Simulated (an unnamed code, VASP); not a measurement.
# Cross-check of ZrSeS between VASP and the unnamed code

One calculation is typed for both programs; each brings its own data sets. How far apart do they land? The cell is taken from a series of runs on this material, whose earlier steps may have relaxed, scaled, displaced or heated it; both programs get it as it stands.

Method: plane waves, with VASP 6.6.1 beside it; PBEsol, in the unnamed code.

### 1. The structure

The cell holds 3 atoms: 1 Zr, 1 S and 1 Se. Its edges and angles: a = 3.722 Å, b = 3.722 Å, c = 30.000 Å, α = 90.0°, β = 90.0°, γ = 120.0°. Vacuum lies along c.

As a file:

```cif
data_structure
_symmetry_space_group_name_H-M 'P 1'
_symmetry_Int_Tables_number 1
_cell_length_a 3.7222
_cell_length_b 3.7222
_cell_length_c 30.0000
_cell_angle_alpha 90.000
_cell_angle_beta 90.000
_cell_angle_gamma 120.000
_cell_volume 359.96
loop_
_atom_site_label
_atom_site_type_symbol
_atom_site_fract_x
_atom_site_fract_y
_atom_site_fract_z
_atom_site_occupancy
Zr1 Zr 0.00000 0.00000 0.33496 1
S2 S 0.33333 0.66667 0.38066 1
Se3 Se 0.66667 0.33333 0.28104 1
```

### 2. VASP: zone-centre phonons, PBEsol, pair 1

Second derivatives magnify differences that forces hide, and they need a tight electronic threshold.

Lines of VASP's logs that name or quote its potential files are left out.

The input, INCAR:

```
SYSTEM = ZrSeS
PREC = Accurate
ENCUT = 500
EDIFF = 1E-08
NELM = 120
ISMEAR = 0
SIGMA = 0.01
LREAL = .FALSE.
ALGO = Normal
GGA = PS
NBANDS = 18
LASPH = .TRUE.
LORBIT = 11
LWAVE = .FALSE.
LCHARG = .FALSE.
ISIF = 2
IBRION = 8
GGA_COMPAT = .FALSE.
EFERMI = MIDGAP
NELMDL = -8
KPAR = 2
```

The input, POSCAR:

```
ZrSeS
1.0
    3.7221874925      0.0000000000      0.0000000000
   -1.8610937463      3.2235089262      0.0000000000
    0.0000000000      0.0000000000     30.0000000000
Zr S Se
1 1 1
Direct
    0.0000000000      0.0000000000      0.3349630684
    0.3333333333      0.6666666667      0.3806587527
    0.6666666667      0.3333333333      0.2810448457
```

The input, KPOINTS:

```
Automatic mesh
0
Gamma
12 12 1
0 0 0
```

PAW data sets: Zr_sv, S and Se (PBE family, release 64).

On the command line:

```bash
$ mpirun -np 2 vasp_std
```

Numbers of over 12 decimals in the logs are rounded to 6 here.

The program printed:

```text
[banner, memory and clock lines left out]
running    2 mpi-ranks, on    1 nodes
 distrk:  each k-point on    1 cores,    2 groups
 distr:  one band on    1 cores,    1 groups

 POSCAR found type information on POSCAR ZrS Se
 POSCAR found :  3 types and       3 ions
|                                                                             |
|               ----> ADVICE to this user running VASP <----                  |
|                                                                             |
|     You enforced a specific xc type in the INCAR file but a different       |
|     [... a line on the potential file left out ...]
|     I HOPE YOU KNOW WHAT YOU ARE DOING!                                     |
|                                                                             |

 LDA part: xc-table for (Slater+PW92), standard interpolation
 POSCAR, INCAR and KPOINTS ok, starting setup
 FFT: planning ... GRIDC
 FFT: planning ... GRID_SOFT
 FFT: planning ... GRID
 WAVECAR not read
 entering main loop
       N       E                     dE             d eps       ncg     rms          rms(c)
DAV:   1     0.168062899166E+03    0.16806E+03   -0.96701E+03   860   0.926E+02
DAV:   2    -0.162815009455E+01   -0.16969E+03   -0.16552E+03   952   0.213E+02
DAV:   3    -0.225557727162E+02   -0.20928E+02   -0.20881E+02  1180   0.691E+01
DAV:   4    -0.234570550248E+02   -0.90128E+00   -0.89994E+00  1030   0.118E+01
DAV:   5    -0.234812214201E+02   -0.24166E-01   -0.24152E-01  1070   0.204E+00
DAV:   6    -0.234817282890E+02   -0.50687E-03   -0.50672E-03  1022   0.293E-01
DAV:   7    -0.234817400688E+02   -0.11780E-04   -0.11779E-04  1104   0.405E-02
DAV:   8    -0.234817404173E+02   -0.34842E-06   -0.34827E-06  1048   0.680E-03    0.153E+01
DAV:   9    -0.217239858319E+02    0.17578E+01   -0.59351E+00   746   0.135E+01    0.671E+00
DAV:  11    -0.216372893150E+02    0.27111E-02   -0.67382E-02   912   0.157E+00    0.614E-01
DAV:  12    -0.216355532393E+02    0.17361E-02   -0.70117E-03   928   0.591E-01    0.303E-01
DAV:  13    -0.216347885638E+02    0.76468E-03   -0.17194E-03  1000   0.267E-01    0.109E-01
DAV:  14    -0.216347308807E+02    0.57683E-04   -0.15960E-04   928   0.726E-02    0.469E-02
DAV:  15    -0.216345264728E+02    0.20441E-03   -0.28201E-04   958   0.790E-02    0.377E-02
[...]
DAV:  23    -0.216352607448E+02   -0.10338E-04   -0.25554E-07   822   0.132E-03    0.346E-04
DAV:  24    -0.216352668478E+02   -0.61030E-05   -0.19999E-07   868   0.990E-04    0.409E-04
DAV:  25    -0.216352707619E+02   -0.39141E-05   -0.11018E-07   850   0.770E-04    0.286E-04
DAV:  26    -0.216352714004E+02   -0.63853E-06   -0.46491E-09   808   0.230E-04    0.182E-04
DAV:  27    -0.216352720222E+02   -0.62177E-06   -0.30781E-09   718   0.202E-04    0.125E-04
DAV:  28    -0.216352721175E+02   -0.95230E-07    0.33588E-10   704   0.874E-05    0.415E-05
DAV:  29    -0.216352721794E+02   -0.61900E-07    0.74152E-10   602   0.541E-05    0.207E-05
DAV:  30    -0.216352721873E+02   -0.79531E-08    0.96765E-10   548   0.220E-05
   1 F= -.21635272E+02 E0= -.21635272E+02  d E =0.000000E+00
 Linear response reoptimize wavefunctions to high precision
DAV:   1    -0.216352721912E+02   -0.38644E-08    0.98970E-10   628   0.147E-05
DAV:   2    -0.216352721911E+02    0.30923E-10    0.99315E-10   488   0.368E-06
 Linear response DOF=           6
 Linear response progress:
  Degree of freedom:   1/  6
       N       E                     dE             d eps       ncg     rms          rms(c)
RMM:   1    -0.716893275131E+00   -0.71689E+00    0.30176E+00  2948   0.147E+01
RMM:   2    -0.663938579648E+00    0.52955E-01   -0.21929E-01  4256   0.287E+00    0.230E-01
RMM:   3    -0.666147776382E+00   -0.22092E-02   -0.39758E-02  5060   0.908E-01    0.954E-02
RMM:   4    -0.668624216373E+00   -0.24764E-02   -0.93996E-03  6496   0.330E-01    0.553E-02
RMM:   5    -0.668979910639E+00   -0.35569E-03   -0.59162E-04  6635   0.108E-01    0.226E-02
RMM:   6    -0.668928582347E+00    0.51328E-04   -0.14075E-04  6782   0.547E-02    0.440E-03
RMM:   7    -0.668899572064E+00    0.29010E-04   -0.44181E-05  7059   0.293E-02    0.174E-03
RMM:   8    -0.668899504207E+00    0.67857E-07   -0.25323E-05  7155   0.181E-02    0.107E-03
[...]
RMM:   5    -0.825308049139E+00   -0.39190E-03   -0.47244E-04  1678   0.851E-02    0.542E-02
RMM:   6    -0.825358531869E+00   -0.50483E-04   -0.10729E-04  1443   0.572E-02    0.123E-02
RMM:   7    -0.825347222198E+00    0.11310E-04   -0.23411E-05  1645   0.263E-02    0.689E-03
RMM:   8    -0.825344434771E+00    0.27874E-05   -0.59302E-06  1794   0.153E-02    0.238E-03
RMM:   9    -0.825339100007E+00    0.53348E-05   -0.19687E-05  1785   0.988E-03    0.120E-03
RMM:  10    -0.825343405607E+00   -0.43056E-05   -0.15801E-05  1722   0.606E-03    0.491E-04
RMM:  11    -0.825341378466E+00    0.20271E-05   -0.13742E-05  1719   0.428E-03    0.371E-04
RMM:  12    -0.825339876006E+00    0.15025E-05   -0.10279E-05  1715   0.323E-03    0.137E-04
RMM:  13    -0.825339186621E+00    0.68938E-06   -0.10404E-05  1824   0.241E-03    0.115E-04
RMM:  14    -0.825338236583E+00    0.95004E-06   -0.10259E-05  1753   0.184E-03    0.741E-05
RMM:  15    -0.825337433789E+00    0.80279E-06   -0.83590E-06  1735   0.152E-03    0.357E-05
[...]
RMM:  10    -0.104456745379E+00   -0.61281E-06   -0.18441E-06  7030   0.908E-04    0.133E-04
RMM:  11    -0.104456306577E+00    0.43880E-06   -0.31567E-06  7071   0.466E-04    0.651E-05
RMM:  12    -0.104456285469E+00    0.21107E-07   -0.15661E-06  7137   0.248E-04    0.279E-05
RMM:  13    -0.104456295315E+00   -0.98462E-08   -0.10031E-06  7235   0.128E-04    0.156E-05
RMM:  14    -0.104456310429E+00   -0.15114E-07   -0.37295E-07  7239   0.670E-05    0.824E-06
RMM:  15    -0.104456334129E+00   -0.23700E-07   -0.23746E-07  7089   0.366E-05    0.166E-06
RMM:  16    -0.104456335662E+00   -0.15322E-08   -0.72507E-08  7112   0.210E-05    0.120E-06
 first order change of Fermi-energy  -0.27594E-01
 force on displaced ion       2 direction 1 :  -4.866   0.001   0.001
 Linear response progress:
  Degree of freedom:   4/  6
       N       E                     dE             d eps       ncg     rms          rms(c)
RMM:   1    -0.152717516104E+00   -0.15272E+00   -0.10311E-01  1730   0.171E+00
RMM:   2    -0.140168807236E+00    0.12549E-01   -0.12851E-02  1344   0.534E-01    0.225E-01
RMM:   3    -0.140252495582E+00   -0.83688E-04   -0.10549E-03  1251   0.174E-01    0.138E-01
RMM:   4    -0.140367029024E+00   -0.11453E-03   -0.24899E-04  1433   0.750E-02    0.540E-02
RMM:   5    -0.140420788328E+00   -0.53759E-04   -0.61681E-05  1515   0.358E-02    0.136E-02
RMM:   6    -0.140369676452E+00    0.51112E-04   -0.16813E-05  1559   0.166E-02    0.533E-03
RMM:   7    -0.140362984102E+00    0.66923E-05   -0.43338E-06  1638   0.807E-03    0.203E-03
RMM:   8    -0.140366816535E+00   -0.38324E-05   -0.72824E-06  1622   0.397E-03    0.950E-04
RMM:   9    -0.140365533538E+00    0.12830E-05   -0.13780E-06  1631   0.206E-03    0.444E-04
RMM:  10    -0.140363533556E+00    0.20000E-05    0.43393E-07  1587   0.126E-03    0.228E-04
RMM:  11    -0.140361611124E+00    0.19224E-05    0.15092E-06  1610   0.760E-04    0.190E-04
RMM:  12    -0.140359672257E+00    0.19389E-05   -0.17976E-06  1497   0.697E-04    0.171E-04
RMM:  13    -0.140359210844E+00    0.46141E-06   -0.59518E-07  1563   0.448E-04    0.415E-05
RMM:  14    -0.140359027434E+00    0.18341E-06    0.48254E-07  1662   0.226E-04    0.270E-05
RMM:  15    -0.140359078758E+00   -0.51324E-07    0.25076E-07  1610   0.143E-04    0.128E-05
RMM:  16    -0.140359005407E+00    0.73352E-07    0.63257E-07  1570   0.110E-04    0.198E-05
RMM:  17    -0.140359005108E+00    0.29836E-09    0.28080E-07  1599   0.739E-05    0.518E-06
RMM:  18    -0.140358985907E+00    0.19201E-07    0.22440E-07  1642   0.394E-05    0.225E-06
RMM:  19    -0.140358977618E+00    0.82893E-08    0.20135E-07  1535   0.270E-05    0.195E-06
RMM:  20    -0.140358971345E+00    0.62724E-08    0.80000E-08  1666   0.157E-05    0.105E-06
 first order change of Fermi-energy  -0.11799E+01
 force on displaced ion       2 direction 3 :   0.000  -0.000  -8.675
 Linear response progress:
  Degree of freedom:   5/  6
       N       E                     dE             d eps       ncg     rms          rms(c)
RMM:   1    -0.851244350928E-01   -0.85124E-01   -0.21541E-02  6804   0.124E+00
RMM:   2    -0.788113400668E-01    0.63131E-02   -0.79665E-03  5261   0.377E-01    0.910E-02
RMM:   3    -0.791650676078E-01   -0.35373E-03   -0.11436E-03  5794   0.130E-01    0.530E-02
RMM:   4    -0.795950092852E-01   -0.42994E-03   -0.33315E-04  5612   0.808E-02    0.978E-03
RMM:   5    -0.795733433350E-01    0.21666E-04   -0.10546E-04  6278   0.330E-02    0.600E-03
RMM:   6    -0.795786613677E-01   -0.53180E-05   -0.22156E-05  6665   0.146E-02    0.331E-03
RMM:   7    -0.795895459251E-01   -0.10885E-04   -0.16783E-06  6857   0.654E-03    0.211E-03
RMM:   8    -0.795938052474E-01   -0.42593E-05   -0.41536E-06  6693   0.353E-03    0.462E-04
RMM:   9    -0.795955550001E-01   -0.17498E-05    0.38050E-06  6965   0.177E-03    0.304E-04
RMM:  10    -0.795958164602E-01   -0.26146E-06   -0.12907E-06  7075   0.893E-04    0.846E-05
RMM:  11    -0.795959387541E-01   -0.12229E-06    0.12263E-06  7142   0.452E-04    0.852E-05
RMM:  12    -0.795959945612E-01   -0.55807E-07   -0.49333E-07  6858   0.252E-04    0.526E-05
RMM:  13    -0.795958952637E-01    0.99297E-07    0.35536E-07  6950   0.145E-04    0.177E-05
RMM:  14    -0.795959229080E-01   -0.27644E-07   -0.16307E-07  7216   0.819E-05    0.103E-05
RMM:  15    -0.795959234363E-01   -0.52833E-09    0.93260E-08  7217   0.428E-05    0.115E-05
 first order change of Fermi-energy  -0.17828E+00
 force on displaced ion       3 direction 1 :  -3.447  -0.001  -0.001
 Linear response progress:
  Degree of freedom:   6/  6
       N       E                     dE             d eps       ncg     rms          rms(c)
RMM:   1    -0.124888005290E+00   -0.12489E+00   -0.12907E-02  1719   0.125E+00
RMM:   2    -0.117615705178E+00    0.72723E-02   -0.70299E-03  1344   0.374E-01    0.160E-01
RMM:   3    -0.117697667699E+00   -0.81963E-04   -0.78467E-04  1387   0.127E-01    0.108E-01
RMM:   4    -0.117841484236E+00   -0.14382E-03   -0.31073E-04  1469   0.713E-02    0.255E-02
RMM:   5    -0.117870718055E+00   -0.29234E-04   -0.88051E-05  1588   0.362E-02    0.912E-03
RMM:   6    -0.117846994624E+00    0.23723E-04   -0.20445E-05  1626   0.166E-02    0.443E-03
RMM:   7    -0.117840164728E+00    0.68299E-05   -0.18926E-06  1600   0.908E-03    0.938E-04
RMM:   8    -0.117843565682E+00   -0.34010E-05   -0.97319E-06  1641   0.427E-03    0.891E-04
RMM:   9    -0.117843676695E+00   -0.11101E-06   -0.77583E-07  1660   0.227E-03    0.495E-04
RMM:  10    -0.117843894751E+00   -0.21806E-06    0.91429E-07  1708   0.118E-03    0.292E-04
RMM:  11    -0.117843157630E+00    0.73712E-06    0.15499E-07  1641   0.662E-04    0.787E-05
RMM:  12    -0.117843231105E+00   -0.73475E-07   -0.94681E-07  1682   0.354E-04    0.884E-05
RMM:  13    -0.117843088691E+00    0.14241E-06    0.21971E-07  1536   0.249E-04    0.553E-05
RMM:  14    -0.117843136521E+00   -0.47830E-07   -0.18781E-07  1693   0.140E-04    0.469E-05
RMM:  15    -0.117843151086E+00   -0.14564E-07   -0.38045E-07  1593   0.853E-05    0.238E-05
RMM:  16    -0.117843192712E+00   -0.41626E-07   -0.16263E-07  1723   0.481E-05    0.820E-06
RMM:  17    -0.117843232331E+00   -0.39619E-07   -0.81922E-08  1507   0.406E-05    0.139E-05
RMM:  18    -0.117843255904E+00   -0.23573E-07   -0.52921E-08  1711   0.205E-05    0.945E-06
RMM:  19    -0.117843263971E+00   -0.80673E-08   -0.17679E-09  1555   0.131E-05    0.385E-06
 first order change of Fermi-energy  -0.53126E+00
 force on displaced ion       3 direction 3 :   0.000   0.000  -9.036
 Linear response finished
```

Hardware: 2 MPI ranks of Intel Xeon Platinum 8375C at 2.90GHz (Ice Lake), shared host.

Parts of OUTCAR (step 2):

```text
ion  position               nearest neighbor table
   1  0.000  0.000  0.335-   2 2.55   2 2.55   2 2.55   3 2.69   3 2.69   3 2.69
   2  0.333  0.667  0.381-   1 2.55   1 2.55   1 2.55
   3  0.667  0.333  0.281-   1 2.69   1 2.69   1 2.69

  LATTYP: Found a hexagonal cell.
 ALAT       =     3.7221874925
 C/A-ratio  =     8.0597766933

 Subroutine GETGRP returns: Found  6 space group operations
 (whereof  6 operations were pure point group operations)

The static configuration has the point symmetry C_3v.

 Found     19 irreducible k-points:

   k-points           NKPTS =     19   k-points in BZ     NKDIM =     19   number of bands    NBANDS=     18

   dimension x,y,z NGX =    28 NGY =   28 NGZ =  224
   dimension x,y,z NGXF=    56 NGYF=   56 NGZF=  448

   ENCUT  =  500.0 eV  36.75 Ry    6.06 a.u.   6.79  6.79 54.70*2*pi/ulx,y,z

   NELECT =      24.0000    total number of electrons

 k-points in reciprocal lattice and weights: Automatic mesh
   0.00000000  0.00000000  0.00000000       0.007
   0.08333333  0.00000000  0.00000000       0.042
   0.16666667  0.00000000  0.00000000       0.042
   0.25000000  0.00000000  0.00000000       0.042
   0.33333333  0.00000000  0.00000000       0.042
   0.41666667  0.00000000  0.00000000       0.042
   0.50000000  0.00000000  0.00000000       0.021
   0.08333333  0.08333333  0.00000000       0.042
   0.16666667  0.08333333  0.00000000       0.083
[...]
0.33333333  0.25000000  0.00000000       0.083
   0.33333333  0.33333333  0.00000000       0.014

 average (electrostatic) potential at core
       1 -87.6806       2 -94.6679       3 -60.9029

  Total       -0.5897183     -0.5897183      0.0466289      0.0000000      0.0000000      0.0000000
  in kB       -2.6248640     -2.6248640      0.2075472      0.0000000      0.0000000      0.0000000
  external PRESSURE =      -1.6807269 kB  Pullay stress =       0.0000000 kB

  energy-cutoff  :      500.00
  volume of cell :      359.96
      direct lattice vectors                 reciprocal lattice vectors
     3.722187492  0.000000000  0.000000000     0.268659223  0.155110475  0.000000000
    -1.861093746  3.223508926  0.000000000     0.000000000  0.310220950  0.000000000
     0.000000000  0.000000000 30.000000000     0.000000000  0.000000000  0.033333333

 POSITION                                       TOTAL-FORCE (eV/Angst)
 -----------------------------------------------------------------------------------
      0.00000      0.00000     10.04889         0.000000      0.000000      0.007302
     -0.00000      2.14901     11.41976         0.000000     -0.000000      0.017785
      1.86109      1.07450      8.43135        -0.000000      0.000000     -0.025087
 -----------------------------------------------------------------------------------
    total drift:                               -0.000000     -0.000000     -0.000155

 Eigenvectors and eigenvalues of the dynamical matrix
 ----------------------------------------------------

   1 f  =    9.361518 THz    58.820155 2PiTHz  312.266644 cm-1    38.716112 meV
             X         Y         Z           dx          dy          dz
      0.000000  0.000000 10.048892    -0.000000    0.000000   -0.573361
     -0.000000  2.149006 11.419763    -0.000000    0.000000    0.813445
      1.861094  1.074503  8.431345     0.000000   -0.000000    0.097797

   2 f  =    6.724625 THz    42.252064 2PiTHz  224.309342 cm-1    27.810801 meV
             X         Y         Z           dx          dy          dz
      0.000000  0.000000 10.048892     0.000000    0.000000    0.469360
     -0.000000  2.149006 11.419763    -0.000000   -0.000000    0.423954
      1.861094  1.074503  8.431345     0.000000    0.000000   -0.774574

   3 f  =    6.649918 THz    41.782666 2PiTHz  221.817384 cm-1    27.501838 meV
             X         Y         Z           dx          dy          dz
      0.000000  0.000000 10.048892    -0.101589    0.232528    0.000000
     -0.000000  2.149006 11.419763     0.366490   -0.838857    0.000000
      1.861094  1.074503  8.431345    -0.125083    0.286303    0.000000

   4 f  =    6.649918 THz    41.782666 2PiTHz  221.817384 cm-1    27.501838 meV
             X         Y         Z           dx          dy          dz
      0.000000  0.000000 10.048892    -0.232528   -0.101589    0.000000
     -0.000000  2.149006 11.419763     0.838857    0.366490    0.000000
      1.861094  1.074503  8.431345    -0.286303   -0.125083   -0.000000

   5 f  =    3.536030 THz    22.217534 2PiTHz  117.949279 cm-1    14.623840 meV
             X         Y         Z           dx          dy          dz
      0.000000  0.000000 10.048892    -0.280058    0.641052   -0.000000
     -0.000000  2.149006 11.419763     0.019772   -0.045258   -0.000000
      1.861094  1.074503  8.431345     0.285387   -0.653249   -0.000000

   6 f  =    3.536030 THz    22.217534 2PiTHz  117.949279 cm-1    14.623840 meV
             X         Y         Z           dx          dy          dz
      0.000000  0.000000 10.048892    -0.641052   -0.280058    0.000000
     -0.000000  2.149006 11.419763     0.045258    0.019772    0.000000
      1.861094  1.074503  8.431345     0.653249    0.285387    0.000000

   7 f/i=    0.000728 THz     0.004575 2PiTHz    0.024288 cm-1     0.003011 meV
             X         Y         Z           dx          dy          dz
      0.000000  0.000000 10.048892     0.000000    0.000000    0.671535
     -0.000000  2.149006 11.419763     0.000000    0.000000    0.398208
      1.861094  1.074503  8.431345     0.000000    0.000000    0.624877

   8 f/i=    0.018376 THz     0.115463 2PiTHz    0.612972 cm-1     0.075999 meV
             X         Y         Z           dx          dy          dz
      0.000000  0.000000 10.048892    -0.649741   -0.155134    0.000000
     -0.000000  2.149006 11.419763    -0.388535   -0.092768    0.000000
      1.861094  1.074503  8.431345    -0.610691   -0.145810    0.000000

   9 f/i=    0.018376 THz     0.115463 2PiTHz    0.612972 cm-1     0.075999 meV
             X         Y         Z           dx          dy          dz
      0.000000  0.000000 10.048892    -0.155134    0.649741   -0.000000
     -0.000000  2.149006 11.419763    -0.092768    0.388535   -0.000000
      1.861094  1.074503  8.431345    -0.145810    0.610691   -0.000000

 ELASTIC MODULI CONTR FROM IONIC RELAXATION (kBar)
 Direction    XX          YY          ZZ          XY          YZ          ZX
 --------------------------------------------------------------------------------
 XX         -91.0761    -57.5289   -123.5019      0.0000     47.0407     -0.0000
 YY         -57.5289    -91.0761   -123.5019      0.0000    -47.0407      0.0000
 ZZ        -123.5019   -123.5019   -209.5076      0.0000     -0.0000      0.0000
 XY           0.0000      0.0000      0.0000    -16.7736      0.0000     42.8227
 YZ          47.0407    -47.0407     -0.0000      0.0000   -140.3895      0.0000
 ZX          -0.0000      0.0000      0.0000     42.8227      0.0000   -115.2192
 --------------------------------------------------------------------------------
```

[end of part 1 of 2]

[Lines on the potential files, build, host, timing and source positions are cut from VASP's logs without a mark.]

[Logs are printed without paths, hosts, clocks, repeated set-up lines and the standing remarks that a program may print on its own settings, such as how far it seeks lower states.]

[Hosts, paths, dates, database ids (printed as entryN), source tags and the programs' standing remarks are cut or masked in the printed files.]

[VASP runs that did not converge can be left out without a line of their own.]
